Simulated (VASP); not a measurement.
Runs of VASP 6.6.1 on RaSe. The structure is hexagonal, space group P-6m2 (No. 187). Conventional cell: a = 4.729 Å, b = 4.729 Å, c = 4.258 Å, α = 90.00°, β = 90.00°, γ = 120.00°. Ra (site symmetry -6m2) has 6 Se at 3.46 Å as nearest neighbours. Se (site symmetry -6m2) has 6 Ra at 3.46 Å as nearest neighbours. The cell comes from a database or a generator and needn't be the stable form of this composition.

| task | cell | k mesh | cutoff (eV) | gap on the mesh (eV) | pressure (GPa) |
| --- | --- | --- | --- | --- | --- |
| single point | P-6m2, 41.24 Å³/atom | 6 × 6 × 4 | 520 | 1.50 | (b) |
| single point | P-6m2, 37.83 Å³/atom | 6 × 6 × 6 | 520 | 1.61 | 0.0 |
| single point | P-6m2, 44.61 Å³/atom | 6 × 6 × 4 | 520 | 1.33 | -4.3 |
| single point | P-6m2, 37.79 Å³/atom | 6 × 6 × 6 | 520 | 1.61 | 0.1 |
| relaxation of shape and atoms at fixed volume | relaxed at fixed volume | 6 × 6 × 6 | 600 | 1.61 | 0.0 |
| relaxation of shape and atoms at fixed volume | relaxed at fixed volume | 6 × 6 × 4 | 600 | (a) | -2.5 |

Alike in all rows: level PBEsol; potentials or basis VASP PAW PBE potentials, release 64 (Ra_sv, Se); no spin polarisation; smearing gaussian 0.05 eV.

Q: Estimate the missing entries.

A: (a) 1.51; (b) -2.4.

Caveats: the PAW data sets were made with another functional, which shifts forces and pressure a little; spin-orbit coupling is left out, which moves the levels of the heavy elements.

A k mesh can miss the band edges, and the runs leave out spin-orbit coupling on Ra, Se.

Wall-clock times with 2 atoms in the input: PBEsol single point (4 runs), 13 to 20 s each; PBEsol cell relaxation (2 runs), 19 to 22 s each. They ran on one MPI rank of Intel Xeon 6975P-C (Granite Rapids). Launch command: `mpirun -np 1 vasp_std > vasp.out`. Each time covers all that its run computed. The hosts were shared, so the times are rough.
